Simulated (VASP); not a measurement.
# Si3P4 (I4_1/amd) in VASP: single point with PBE

Aim: the single point of Si3P4 with PBE.

Everything below comes from runs of VASP 6.6.1. Logs are shortened: lines on timing, memory, paths and dates and some standing lists are left out, and cuts for length are marked.

**1. Starting point**

It takes space group I4_1/amd (No. 141, tetragonal). Conventional cell: a = 6.330 Å, b = 6.330 Å, c = 10.368 Å, α = 90.00°, β = 90.00°, γ = 90.00°. Si (site symmetry -4m2) is surrounded by 4 P at 2.24 Å. Si (site symmetry 2/m) has 4 P at 2.12 Å as nearest neighbours. P (site symmetry m) is surrounded by 3 Si at 2.12 to 2.24 Å.

The cell was built by a generator and needn't be a form met in nature.

**2. Single point, PBE**

INCAR

```
  ALGO = Fast
  EDIFF = 1E-6
  ENCUT = 520
  GGA = PE
  ISIF = 2
  ISMEAR = 0
  LASPH = True
  LCHARG = False
  LREAL = False
  LWAVE = False
  NBANDS = 45
  NELM = 100
  PREC = Accurate
  SIGMA = 0.1
```

KPOINTS

```
k-points
0
Gamma
  4 4 4
```

POSCAR

```
Si3P4
1.0
   -3.1651270300      3.1651270300      5.1838909500
    3.1651270300     -3.1651270300      5.1838909500
    3.1651270300      3.1651270300     -5.1838909500
Si P
6 8
Direct
    0.0000000000      0.0000000000      0.0000000000
    0.7500000000      0.2500000000      0.5000000000
    0.8750000000      0.6250000000      0.2500000000
    0.3750000000      0.6250000000      0.2500000000
    0.3750000000      0.6250000000      0.7500000000
    0.3750000000      0.1250000000      0.7500000000
    0.6061000200      0.3839000000      0.2222000200
    0.1339000000      0.4116999800      0.2777999800
    0.1616999800      0.3839000000      0.7777999800
    0.1339000000      0.8561000200      0.7222000200
    0.1438999800      0.8661000000      0.2777999800
    0.6161000000      0.3938999800      0.7777999800
    0.5883000200      0.8661000000      0.7222000200
    0.6161000000      0.8383000200      0.2222000200
```

Potentials or basis: VASP PAW PBE potentials, release 64 (Si, P).

Launch:

```console
cat potpaw_PBE.64/Si/POTCAR potpaw_PBE.64/P/POTCAR > POTCAR
mpirun -np 1 vasp_std > vasp.out
```

OUTCAR:

```text
EDIFF = 1E-6
   ENCUT = 520
   GGA = PE
   ISIF = 2
   ISMEAR = 0
   LASPH = True
   LREAL = False
   NELM = 100
   PREC = Accurate

 ion  position               nearest neighbor table
   1  0.000  0.000  0.000-  10 2.24  11 2.24   8 2.24  13 2.24
   2  0.750  0.250  0.500-   7 2.24  12 2.24   9 2.24  14 2.24
   3  0.875  0.625  0.250-   8 2.12  14 2.12  12 2.12  10 2.12   7 2.51  11 2.51
   4  0.375  0.625  0.250-   7 2.12  11 2.12   9 2.12  13 2.12   8 2.51  14 2.51
   5  0.375  0.625  0.750-  10 2.12  12 2.12   8 2.12  14 2.12  13 2.51   9 2.51
   6  0.375  0.125  0.750-   9 2.12  13 2.12  11 2.12   7 2.12  12 2.51  10 2.51
   7  0.606  0.384  0.222-   4 2.12   6 2.12   2 2.24   3 2.51   9 2.81
   8  0.134  0.412  0.278-   3 2.12   5 2.12   1 2.24   4 2.51  10 2.81
   9  0.162  0.384  0.778-   6 2.12   4 2.12   2 2.24   5 2.51   7 2.81
  10  0.134  0.856  0.722-   3 2.12   5 2.12   1 2.24   6 2.51   8 2.81
  11  0.144  0.866  0.278-   4 2.12   6 2.12   1 2.24   3 2.51  13 2.81
  12  0.616  0.394  0.778-   3 2.12   5 2.12   2 2.24   6 2.51  14 2.81
  13  0.588  0.866  0.722-   6 2.12   4 2.12   1 2.24   5 2.51  11 2.81
  14  0.616  0.838  0.222-   3 2.12   5 2.12   2 2.24   4 2.51  12 2.81

  LATTYP: Found a body centered tetragonal cell.
 ALAT       =     6.3302540600
 C/A-ratio  =     1.6378145019

  Lattice vectors:

 A1 = (  -3.1651270300,   3.1651270300,   5.1838909500)
 A2 = (   3.1651270300,  -3.1651270300,   5.1838909500)
 A3 = (   3.1651270300,   3.1651270300,  -5.1838909500)

Analysis of symmetry for initial positions (statically):
=====================================================================
 Subroutine PRICEL returns:
 Original cell was already a primitive cell.

 Routine SETGRP: Setting up the symmetry group for a
 body centered tetragonal supercell.

 Subroutine GETGRP returns: Found 16 space group operations
 (whereof  8 operations were pure point group operations)
 out of a pool of 16 trial point group operations.

The static configuration has the point symmetry D_2d.
 The point group associated with its full space group is D_4h.

Analysis of symmetry for dynamics (positions and initial velocities):
=====================================================================
 Subroutine PRICEL returns:
 Original cell was already a primitive cell.

 Routine SETGRP: Setting up the symmetry group for a
 body centered tetragonal supercell.

 Subroutine GETGRP returns: Found 16 space group operations
 (whereof  8 operations were pure point group operations)
 out of a pool of 16 trial point group operations.

The dynamic configuration has the point symmetry D_2d.
 The point group associated with its full space group is D_4h.

 Subroutine INISYM returns: Found 16 space group operations
 (whereof  8 operations are pure point group operations),
 and found     1 'primitive' translations

----------------------------------------------------------------------------------------

                                     Primitive cell

  volume of cell :     207.7295

  direct lattice vectors                    reciprocal lattice vectors
    -3.165127030  3.165127030  5.183890950     0.000000000  0.157971543  0.096452646
     3.165127030 -3.165127030  5.183890950     0.157971543  0.000000000  0.096452646
     3.165127030  3.165127030 -5.183890950     0.157971543  0.157971543  0.000000000

  length of vectors
     6.848998731  6.848998731  6.848998731     0.185089495  0.185089495  0.223405498

  position of ions in fractional coordinates (direct lattice)
     0.000000000  0.000000000  0.000000000
     0.750000000  0.250000000  0.500000000
     0.875000000  0.625000000  0.250000000
     0.375000000  0.625000000  0.250000000
     0.375000000  0.625000000  0.750000000
     0.375000000  0.125000000  0.750000000
     0.606100020  0.383900000  0.222200020
     0.133900000  0.411699980  0.277799980
     0.161699980  0.383900000  0.777799980
     0.133900000  0.856100020  0.722200020
     0.143899980  0.866100000  0.277799980
     0.616100000  0.393899980  0.777799980
     0.588300020  0.866100000  0.722200020
     0.616100000  0.838300020  0.222200020

  ion indices of the primitive-cell ions
   primitive index   ion index
                 1           1
                 2           2
                 3           3
                 4           4
                 5           5
                 6           6
                 7           7
                 8           8
                 9           9
                10          10
                11          11
                12          12
                13          13
                14          14

----------------------------------------------------------------------------------------

 KPOINTS: k-points

Automatic generation of k-mesh.
 Grid dimensions read from file:
 generate k-points for:    4    4    4

 Generating k-lattice:

  Cartesian coordinates                     Fractional coordinates (reciprocal lattice)
     0.000000000  0.039492886  0.024113162     0.250000000  0.000000000 -0.000000000
     0.039492886  0.000000000  0.024113162     0.000000000  0.250000000 -0.000000000
     0.039492886  0.039492886  0.000000000     0.000000000  0.000000000  0.250000000

  Length of vectors
     0.046272374  0.046272374  0.055851375

  Shift w.r.t. Gamma in fractional coordinates (k-lattice)
     0.000000000  0.000000000  0.000000000

 Subroutine IBZKPT returns following result:
 ===========================================

 Found     13 irreducible k-points:

 Following reciprocal coordinates:
            Coordinates               Weight
  0.000000  0.000000  0.000000      1.000000
  0.250000  0.000000  0.000000      8.000000
  0.500000  0.000000  0.000000      4.000000
  0.250000  0.250000  0.000000      8.000000
  0.500000  0.250000  0.000000     16.000000
 -0.250000  0.250000  0.000000      4.000000
  0.500000  0.500000  0.000000      2.000000
  0.250000  0.250000  0.250000      2.000000
 -0.250000  0.250000  0.250000      4.000000
  0.500000  0.500000  0.250000      4.000000
 -0.250000  0.500000  0.250000      8.000000
 -0.250000 -0.250000  0.250000      2.000000
  0.500000  0.500000  0.500000      1.000000
   k-points           NKPTS =     13   k-points in BZ     NKDIM =     13   number of bands    NBANDS=     45
   number of dos      NEDOS =    301   number of ions     NIONS =     14
   total plane-waves  NPLWV = 157464
   dimension x,y,z NGX =    54 NGY =   54 NGZ =   54
   dimension x,y,z NGXF=   108 NGYF=  108 NGZF=  108
   ions per type =               6   8
   NGX,Y,Z   is equivalent  to a cutoff of  13.11, 13.11, 13.11 a.u.
   NGXF,Y,Z  is equivalent  to a cutoff of  26.21, 26.21, 26.21 a.u.
 SYSTEM =  unknown system
   PREC   = accura    normal or accurate (medium, high low for compatibility)
   ISTART =      0    job   : 0-new  1-cont  2-samecut
   ICHARG =      2    charge: 1-file 2-atom 10-const
   ISPIN  =      1    spin polarized calculation?
   LNONCOLLINEAR =      F non collinear calculations
   LSORBIT =      F    spin-orbit coupling
   LASPH  =      T    aspherical Exc in radial PAW
   ENCUT  =  520.0 eV  38.22 Ry    6.18 a.u.  12.73 12.73 12.73*2*pi/ulx,y,z
   NELM   =    100;   NELMIN=  2; NELMDL= -5     # of ELM steps
   EDIFF  = 0.1E-05   stopping-criterion for ELM
   LREAL  =      F    real-space projection
   EDIFFG = 0.1E-04   stopping-criterion for IOM
   NSW    =      0    number of steps for IOM
   IBRION =     -1    ionic relax: 0-MD 1-quasi-New 2-CG
   NFREE  =      0    steps in history (QN), initial steepest desc. (CG)
   ISIF   =      2    stress and relaxation
   ISYM   =      2    0-nonsym 1-usesym 2-fastsym
   POTIM  = 0.5000    time-step for ionic-motion
   TEBEG  =    0.0;   TEEND  =   0.0 temperature during run
   PSTRESS=    0.0 pullay stress
   NELECT =      64.0000    total number of electrons
   NUPDOWN=      -1.0000    fix difference up-down
   EMIN   =  10.00;   EMAX   =-10.00  energy-range for DOS
   EFERMI =   0.00;   METHOD = LEGACY
   ISMEAR =     0;   SIGMA  =   0.10  broadening in eV -4-tet -1-fermi 0-gaus
   EFERMI_NEDOS =   21; number of points for ismear=-14 and -15
   IALGO  =     68    algorithm
   IMIX   =      4    mixing-type and parameters
     AMIX     =   0.40;   BMIX     =  1.00
     AMIX_MAG =   1.60;   BMIX_MAG =  1.00
  volume/ion in A,a.u.               =      14.84       100.13
  Fermi-wavevector in a.u.,A,eV,Ry     =   1.105695  2.089461 16.633966  1.222562
  Thomas-Fermi vector in A             =   2.242186
   LORBIT       =      0    0 simple, 1 ext, 2 COOP (PROOUT), +10 PAW based schemes
   GGA     = PE    functional components
   LHFCALC =     F    Hartree Fock is set to
   AEXX    =    0.0000 exact exchange contribution
   IVDW    =     0    specifies the selected vdW correction
   LEPSILON=     F    determine dielectric tensor
   LRPA    =     F    only Hartree local field effects (RPA)
 non-spin polarized calculation
 RMM-DIIS sequential band-by-band and
 Gauss-broadening in eV      SIGMA  =   0.10
  energy-cutoff  :      520.00
  volume of cell :      207.73
 maximum number of plane-waves:      5636
 NGX is ok and might be reduce to    54
   NGX = 25   NGY = 25   NGZ = 25

 number of electron      64.0000004 magnetization

 Free energy of the ion-electron system (eV)
  ---------------------------------------------------
  ext. energy  EPLUGINS =         0.00000000
  ---------------------------------------------------
  free energy    TOTEN  =       -69.99643655 eV

  energy without entropy =      -69.97818397  energy(sigma->0) =      -69.98731026

 E-fermi :   9.2202     XC(G=0): -10.8308

 val. band max:        9.1893319791   @ k =   0.5000   0.5000   0.5000
 cond. band min:       9.2415114410   @ k =   0.5000   0.0000   0.0000
 fundamental gap:      0.0521794619
 Fermi energy:         9.2201995793

 k-point     1 :       0.0000    0.0000    0.0000
  band No.  band energies     occupation
      1      -6.9884      2.00000
      2      -4.0375      2.00000
      3      -4.0038      2.00000
      4      -2.9651      2.00000
      5      -2.5847      2.00000
      6      -2.5847      2.00000
[... 36 lines left out ...]
     43      12.3810      0.00000
     44      13.3098      0.00000

 k-point     2 :       0.2500    0.0000    0.0000
  band No.  band energies     occupation
      1      -6.7538      2.00000
      2      -4.7049      2.00000
      3      -3.9330      2.00000
      4      -3.3828      2.00000
      5      -2.7689      2.00000
      6      -2.5555      2.00000
[... 36 lines left out ...]
     43      12.9849      0.00000
     44      13.0175      0.00000

 k-point     3 :       0.5000    0.0000    0.0000
  band No.  band energies     occupation
      1      -6.3312      2.00000
      2      -5.4434      2.00000
      3      -4.0191      2.00000
      4      -3.5405      2.00000
      5      -2.6751      2.00000
      6      -2.4810      2.00000
[... 459 lines left out ...]
     43      12.8767      0.00000
     44      13.2445      0.00000

 k-point    13 :       0.5000    0.5000    0.5000
  band No.  band energies     occupation
      1      -5.9929      2.00000
      2      -5.9929      2.00000
      3      -3.6368      2.00000
      4      -3.6368      2.00000
      5      -3.1357      2.00000
      6      -3.1357      2.00000
[... 36 lines left out ...]
     43      13.6121      0.00000
     44      13.6203      0.00000
 [bands above 44 left out]

------------------------ aborting loop because EDIFF is reached ----------------------------------------

  FORCE on cell =-STRESS in cart. coord.  units (eV):
  Direction    XX          YY          ZZ          XY          YZ          ZX
  --------------------------------------------------------------------------------------
  -------------------------------------------------------------------------------------
  Total       57.3763329     57.3763329      1.9519720      0.0000000      0.0000000      0.0000000
  in kB      442.5325624    442.5325624     15.0551830      0.0000000      0.0000000      0.0000000
  external PRESSURE =     300.0401026 kB  Pullay stress =       0.0000000 kB

 VOLUME and BASIS-vectors are now :
 -----------------------------------------------------------------------------
  energy-cutoff  :      520.00
  volume of cell :      207.73
      direct lattice vectors                 reciprocal lattice vectors
    -3.165127030  3.165127030  5.183890950     0.000000000  0.157971543  0.096452646
     3.165127030 -3.165127030  5.183890950     0.157971543  0.000000000  0.096452646
     3.165127030  3.165127030 -5.183890950     0.157971543  0.157971543  0.000000000

 POSITION                                       TOTAL-FORCE (eV/Angst)
 -----------------------------------------------------------------------------------
      0.00000      0.00000      0.00000        -0.000000      0.000000      0.000000
      0.00000      3.16513      2.59195        -0.000000      0.000000      0.000000
      0.00000      1.58256      6.47986        -0.000000      0.000000      0.000000
      1.58256     -0.00000      3.88792        -0.000000      0.000000      0.000000
      3.16513      1.58256      1.29597        -0.000000      0.000000      0.000000
      1.58256      3.16513     -1.29597        -0.000000      0.000000      0.000000
      0.00000      1.40658      3.98019        -0.000000      3.810395      0.532061
      1.75854     -0.00000      1.38825        -3.810395      0.000000      0.532061
      3.16513      1.75854     -1.20370        -0.000000     -3.810395      0.532061
      4.57171     -0.00000      1.38825         3.810395      0.000000      0.532061
      3.16513     -1.40658      3.79564        -0.000000     -3.810395     -0.532061
      1.75854      3.16513      1.20370        -3.810395      0.000000     -0.532061
      3.16513      1.40658      3.79564        -0.000000      3.810395     -0.532061
      1.40658      0.00000      6.38759         3.810395      0.000000     -0.532061
 -----------------------------------------------------------------------------------
    total drift:                               -0.000000     -0.000000      0.000000

  FREE ENERGIE OF THE ION-ELECTRON SYSTEM (eV)
  ---------------------------------------------------
  free  energy   TOTEN  =       -69.9964365470 eV

  energy  without entropy=      -69.9781839749  energy(sigma->0) =      -69.98731026
```

Run time: 4 min. Hardware: 1 thread of Intel Xeon Platinum 8488C (Sapphire Rapids), shared host; peak memory 0.4 GiB.

What came out:

* Free energy: -69.9964 eV
* Pressure: 30.0 GPa
* Largest force: 3.847 eV/Å
* Band gap on the k mesh: none (metal or under the smearing width)

Forces on the atoms (eV/Å):
```
Si   0.000  0.000  0.000
Si   0.000  0.000  0.000
Si   0.000  0.000  0.000
Si   0.000  0.000  0.000
Si   0.000  0.000  0.000
Si   0.000  0.000  0.000
P    0.000  3.810  0.532
P   -3.810  0.000  0.532
P    0.000 -3.810  0.532
P    3.810  0.000  0.532
P    0.000 -3.810 -0.532
P   -3.810  0.000 -0.532
P    0.000  3.810 -0.532
P    3.810  0.000 -0.532
```

Stress tensor (GPa, compression positive):
```
44.25  0.00  0.00
 0.00 44.25  0.00
 0.00  0.00  1.51
```

Caveat: the pressure on the cell as given is tens of GPa; forces of over 1 eV/Å show positions far from the minimum, so gaps and moduli don't describe the material at rest.
